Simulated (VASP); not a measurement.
Method: LDA (Ceperley-Alder, Perdew-Zunger), VASP's LDA PAW potentials (set 64) (plane waves; VASP).

VASP ran on this input.

**POSCAR**
```
MoSe2
1.0
  1.6030886237  -2.7766315197   0.0000000000
  1.6030886237   2.7766315197   0.0000000000
  0.0000000000   0.0000000000  12.1541360782
Mo Se
2 4
Cartesian
  1.6030886237   0.9255456910   3.0385340196
  1.6030886237  -0.9255456910   9.1156020587
  1.6030886237   0.9255456910  10.7812993798
  1.6030886237  -0.9255456910   4.7042313407
  1.6030886237  -0.9255456910   1.3728366984
  1.6030886237   0.9255456910   7.4499047375
```

INCAR:
```
ALGO=Normal   ! blocked Davidson
LASPH=T   ! aspherical one-centre terms
NELM=100   ! most electronic steps
LCHARG=F
LREAL=F   ! projection in real space or not
EDIFF=1E-6
ENCUT=500   ! plane-wave cut-off (eV)
NSW=40
LWAVE=F
ISMEAR=0   ! Gaussian
SIGMA=0.05   ! width (eV)
EDIFFG=-0.02   ! ionic stop
IBRION=2   ! conjugate gradients
PREC=Accurate
LMAXMIX=4   ! l cut-off of mixed one-centre charges
PSTRESS=100   ! kbar
SYSTEM=MoSe2
ISIF=3   ! ions, shape and volume
```

File KPOINTS:
```
Automatic mesh
0
Gamma
8 8 2
0 0 0
```

POTCAR, in this order: Mo_sv Se (LDA.64 set). Program: vasp_std.

What VASP printed:

OSZICAR:
```
...
DAV:   8    -0.451511023856E+02    0.33519E+00   -0.15049E+00  1544   0.664E+00    0.178E+00
DAV:   9    -0.451549472211E+02   -0.38448E-02   -0.11436E-01  1549   0.160E+00    0.874E-01
DAV:  10    -0.451498774035E+02    0.50698E-02   -0.27726E-02  1571   0.100E+00    0.103E-01
DAV:  11    -0.451499478536E+02   -0.70450E-04   -0.93484E-04  1474   0.168E-01    0.382E-02
DAV:  12    -0.451499462775E+02    0.15761E-05   -0.40494E-05  1517   0.319E-02    0.207E-02
DAV:  13    -0.451499449412E+02    0.13363E-05   -0.31445E-05  1557   0.316E-02    0.138E-02
DAV:  14    -0.451499442082E+02    0.73302E-06   -0.50720E-06  1294   0.140E-02
   1 F= -.38396594E+02 E0= -.38396594E+02  d E =-.383966E+02
       N       E                     dE             d eps       ncg     rms          rms(c)
DAV:   1    -0.478353504794E+02   -0.26854E+01   -0.84175E+01  1275   0.758E+01    0.263E+01
DAV:   2    -0.450456458746E+02    0.27897E+01   -0.17536E+01  1371   0.296E+01    0.527E+00
DAV:   3    -0.445613423064E+02    0.48430E+00   -0.31945E+00  1344   0.824E+00    0.233E+00
DAV:   4    -0.444693371591E+02    0.92005E-01   -0.58739E-01  1352   0.517E+00    0.230E+00
DAV:   5    -0.444684826130E+02    0.85455E-03   -0.47507E-02  1514   0.139E+00    0.152E+00
DAV:   6    -0.444660040068E+02    0.24786E-02   -0.26468E-02  1391   0.714E-01    0.185E-01
DAV:   7    -0.444659694067E+02    0.34600E-04   -0.39772E-03  1431   0.417E-01    0.447E-02
DAV:   8    -0.444659418567E+02    0.27550E-04   -0.14689E-04  1490   0.674E-02    0.225E-02
DAV:   9    -0.444659395818E+02    0.22749E-05   -0.14327E-05  1418   0.249E-02    0.916E-03
DAV:  10    -0.444659394364E+02    0.14538E-06   -0.79793E-07   887   0.495E-03
   2 F= -.38245477E+02 E0= -.38245477E+02  d E =0.151117E+00
       N       E                     dE             d eps       ncg     rms          rms(c)
DAV:   1    -0.466839027646E+02   -0.22180E+01   -0.39326E+01  1268   0.522E+01    0.137E+01
DAV:   2    -0.456065877110E+02    0.10773E+01   -0.15507E+01  1431   0.252E+01    0.435E+00
DAV:   3    -0.450631693308E+02    0.54342E+00   -0.36359E+00  1330   0.897E+00    0.243E+00
DAV:   4    -0.450186902806E+02    0.44479E-01   -0.32387E-01  1304   0.362E+00    0.547E-01
DAV:   5    -0.450168900474E+02    0.18002E-02   -0.46627E-02  1500   0.114E+00    0.657E-01
DAV:   6    -0.450173058443E+02   -0.41580E-03   -0.96638E-03  1511   0.507E-01    0.165E-01
DAV:   7    -0.450172040295E+02    0.10181E-03   -0.10516E-03  1412   0.243E-01    0.923E-02
DAV:   8    -0.450172170966E+02   -0.13067E-04   -0.17508E-04  1557   0.722E-02    0.382E-02
DAV:   9    -0.450171976918E+02    0.19405E-04   -0.62419E-05  1486   0.414E-02    0.112E-02
DAV:  10    -0.450171967473E+02    0.94445E-06   -0.56280E-06  1383   0.978E-03
   3 F= -.38443017E+02 E0= -.38443017E+02  d E =-.464230E-01
       N       E                     dE             d eps       ncg     rms          rms(c)
DAV:   1    -0.450302833827E+02   -0.13086E-01   -0.25514E+00  1317   0.110E+01    0.201E+00
DAV:   2    -0.449858950043E+02    0.44388E-01   -0.30347E-01  1415   0.378E+00    0.854E-01
DAV:   3    -0.449762133424E+02    0.96817E-02   -0.47604E-02  1514   0.970E-01    0.402E-01
DAV:   4    -0.449745670283E+02    0.16463E-02   -0.11873E-02  1449   0.711E-01    0.470E-01
DAV:   5    -0.449743275042E+02    0.23952E-03   -0.14604E-03  1548   0.188E-01    0.515E-02
DAV:   6    -0.449743053071E+02    0.22197E-04   -0.25312E-04  1406   0.904E-02    0.199E-02
DAV:   7    -0.449743043214E+02    0.98574E-06   -0.16521E-05  1352   0.192E-02    0.349E-03
DAV:   8    -0.449743043064E+02    0.14945E-07   -0.63352E-07   795   0.492E-03
   4 F= -.38464879E+02 E0= -.38464879E+02  d E =-.218622E-01
       N       E                     dE             d eps       ncg     rms          rms(c)
DAV:   1    -0.449597331229E+02    0.14571E-01   -0.36845E-01  1310   0.418E+00    0.758E-01
DAV:   2    -0.449533660614E+02    0.63671E-02   -0.45061E-02  1422   0.146E+00    0.327E-01
DAV:   3    -0.449519146846E+02    0.14514E-02   -0.72883E-03  1514   0.379E-01    0.151E-01
DAV:   4    -0.449516711691E+02    0.24352E-03   -0.17500E-03  1440   0.273E-01    0.176E-01
DAV:   5    -0.449516398443E+02    0.31325E-04   -0.18614E-04  1539   0.686E-02    0.213E-02
DAV:   6    -0.449516356532E+02    0.41911E-05   -0.42522E-05  1422   0.342E-02    0.779E-03
DAV:   7    -0.449516355075E+02    0.14573E-06   -0.28772E-06  1141   0.845E-03
   5 F= -.38466660E+02 E0= -.38466660E+02  d E =-.236431E-01
       N       E                     dE             d eps       ncg     rms          rms(c)
DAV:   1    -0.449648911975E+02   -0.13256E-01   -0.15894E+00  1256   0.846E+00    0.137E+00
DAV:   2    -0.449398741322E+02    0.25017E-01   -0.30110E-01  1476   0.323E+00    0.850E-01
DAV:   3    -0.449300787206E+02    0.97954E-02   -0.47693E-02  1382   0.110E+00    0.260E-01
DAV:   4    -0.449284834197E+02    0.15953E-02   -0.84305E-03  1425   0.545E-01    0.133E-01
DAV:   5    -0.449284960135E+02   -0.12594E-04   -0.28072E-04  1454   0.931E-02    0.793E-02
DAV:   6    -0.449284857819E+02    0.10232E-04   -0.58008E-05  1531   0.358E-02    0.212E-02
DAV:   7    -0.449284844922E+02    0.12897E-05   -0.13168E-05  1327   0.177E-02    0.336E-03
DAV:   8    -0.449284843005E+02    0.19161E-06   -0.76569E-07   718   0.552E-03
   6 F= -.38474290E+02 E0= -.38474290E+02  d E =-.762980E-02
       N       E                     dE             d eps       ncg     rms          rms(c)
DAV:   1    -0.449262446987E+02    0.22398E-02   -0.77289E-01  1256   0.592E+00    0.963E-01
DAV:   2    -0.449141159097E+02    0.12129E-01   -0.14750E-01  1476   0.227E+00    0.594E-01
DAV:   3    -0.449093151678E+02    0.48007E-02   -0.23265E-02  1382   0.772E-01    0.182E-01
DAV:   4    -0.449085425516E+02    0.77262E-03   -0.41115E-03  1419   0.381E-01    0.922E-02
DAV:   5    -0.449085502461E+02   -0.76945E-05   -0.13398E-04  1447   0.648E-02    0.569E-02
DAV:   6    -0.449085451001E+02    0.51460E-05   -0.27829E-05  1361   0.254E-02    0.149E-02
DAV:   7    -0.449085443309E+02    0.76919E-06   -0.75454E-06  1318   0.134E-02
   7 F= -.38475873E+02 E0= -.38475873E+02  d E =-.921311E-02
       N       E                     dE             d eps       ncg     rms          rms(c)
DAV:   1    -0.449733492844E+02   -0.64804E-01   -0.71007E-01  1261   0.670E+00    0.191E+00
DAV:   2    -0.449562535606E+02    0.17096E-01   -0.13435E-01  1380   0.251E+00    0.382E-01
DAV:   3    -0.449518594972E+02    0.43941E-02   -0.42166E-02  1365   0.915E-01    0.335E-01
DAV:   4    -0.449505831377E+02    0.12764E-02   -0.66638E-03  1405   0.525E-01    0.775E-02
DAV:   5    -0.449506059945E+02   -0.22857E-04   -0.68643E-04  1562   0.147E-01    0.105E-01
DAV:   6    -0.449505943796E+02    0.11615E-04   -0.21070E-04  1419   0.719E-02    0.190E-02
DAV:   7    -0.449505931400E+02    0.12395E-05   -0.30885E-05  1460   0.392E-02    0.115E-02
DAV:   8    -0.449505927640E+02    0.37599E-06   -0.21745E-06   978   0.841E-03
   8 F= -.38473839E+02 E0= -.38473839E+02  d E =0.203415E-02
       N       E                     dE             d eps       ncg     rms          rms(c)
DAV:   1    -0.449330183010E+02    0.17575E-01   -0.36386E-01  1261   0.479E+00    0.141E+00
DAV:   2    -0.449241515006E+02    0.88668E-02   -0.65934E-02  1380   0.177E+00    0.268E-01
DAV:   3    -0.449220186404E+02    0.21329E-02   -0.20354E-02  1358   0.631E-01    0.229E-01
DAV:   4    -0.449213971777E+02    0.62146E-03   -0.32670E-03  1405   0.368E-01    0.622E-02
DAV:   5    -0.449214064321E+02   -0.92544E-05   -0.33769E-04  1554   0.106E-01    0.797E-02
DAV:   6    -0.449213991444E+02    0.72877E-05   -0.11377E-04  1420   0.517E-02    0.136E-02
DAV:   7    -0.449213986464E+02    0.49804E-06   -0.16280E-05  1463   0.279E-02    0.747E-03
DAV:   8    -0.449213983943E+02    0.25213E-06   -0.12161E-06   810   0.620E-03
   9 F= -.38476251E+02 E0= -.38476251E+02  d E =-.377958E-03
```

File OUTCAR:
```
------------------------ aborting loop because EDIFF is reached ----------------------------------------
  FORCE on cell =-STRESS in cart. coord.  units (eV):
  Direction    XX          YY          ZZ          XY          YZ          ZX
  --------------------------------------------------------------------------------------
  Total        6.4779132      6.4779171      6.4056846      0.0000000      0.0000000      0.0000000
  in kB      100.5083776    100.5084383     99.3877100      0.0000000      0.0000000      0.0000000
  external PRESSURE =       0.1348420 kB  Pullay stress =     100.0000000 kB
  volume of cell :      103.26
      direct lattice vectors                 reciprocal lattice vectors
     1.582401973 -2.740801442 -0.000000000     0.315975339 -0.182428392 -0.000000000
     1.582401973  2.740801442  0.000000000     0.315975339  0.182428392 -0.000000000
     0.000000000  0.000000000 11.904716591     0.000000000 -0.000000000  0.084000320
  FREE ENERGIE OF THE ION-ELECTRON SYSTEM (eV)
  ---------------------------------------------------
  free  energy   TOTEN  =       -44.9213983943 eV

  energy  without entropy=      -44.9213983940  energy(sigma->0) =      -44.92139839
  enthalpy is  TOTEN    =       -38.4762508464 eV   P V=        6.4451475478

 reached required accuracy - stopping structural energy minimisation
```
(Selected blocks of OUTCAR.)

**CONTCAR**
```
MoSe2
   1.00000000000000
     1.5824019731740009   -2.7408014420239351   -0.0000000000000000
     1.5824019731740009    2.7408014420239351    0.0000000000000000
     0.0000000000000000    0.0000000000000000   11.9047165912082384
  Mo              Se
     2     4
Direct
     0.3333330000000032    0.6666669999999968    0.2500000000000000
     0.6666669999999968    0.3333330000000032    0.7500000000000000
     0.3333330000000032    0.6666669999999968    0.8904218007758620
     0.6666669999999968    0.3333330000000032    0.3904218007758620
     0.6666669999999968    0.3333330000000032    0.1095781992241380
     0.3333330000000032    0.6666669999999968    0.6095781992241380
```

OUTCAR:
```
 val. band max:        8.7431698112   @ k =   0.0000   0.0000   0.0000

 cond. band min:       9.1375620827   @ k =   0.2500   0.1250   0.0000


 Fermi energy:         8.9327904000

 k-point     1 :       0.0000    0.0000    0.0000
  band No.  band energies     occupation
      1     -52.2621      2.00000
      2     -52.2621      2.00000
      3     -26.7173      2.00000
      4     -26.7169      2.00000
      5     -26.3837      2.00000
      6     -26.3837      2.00000
      7     -26.3837      2.00000
      8     -26.3837      2.00000
      9      -7.2621      2.00000
     10      -6.4214      2.00000
     11      -6.3857      2.00000
     12      -5.1770      2.00000
     13       1.0326      2.00000
     14       3.1469      2.00000
     15       4.1500      2.00000
     16       5.9129      2.00000
     17       5.9129      2.00000
     18       5.9558      2.00000
     19       5.9558      2.00000
     20       6.8758      2.00000
     21       6.9772      2.00000
     22       6.9772      2.00000
     23       7.1168      2.00000
     24       7.1169      2.00000
     25       8.4690      2.00000
     26       8.7432      2.00000
     27      11.1597      0.00000
     28      11.1597      0.00000
     29      11.2031      0.00000
     30      11.2032      0.00000
     31      11.3537      0.00000

 k-point     2 :       0.1250    0.0000    0.0000
  band No.  band energies     occupation
      1     -52.2559      2.00000
      2     -52.2558      2.00000
      3     -26.7041      2.00000
      4     -26.7038      2.00000
      5     -26.4450      2.00000
      6     -26.4450      2.00000
      7     -26.3975      2.00000
      8     -26.3975      2.00000
      9      -7.0030      2.00000
     10      -6.2127      2.00000
     11      -6.1722      2.00000
     12      -5.0649      2.00000
     13       1.3323      2.00000
     14       3.4390      2.00000
     15       3.9269      2.00000
     16       5.2842      2.00000
     17       5.4052      2.00000
...
```

Energy and stress use the plane-wave basis of the starting cell.

The compound is MoSe2 in the 2H layered structure. This run relaxes it under an external pressure of 10 GPa. Symmetry was kept, so distortions that lower it aren't found.
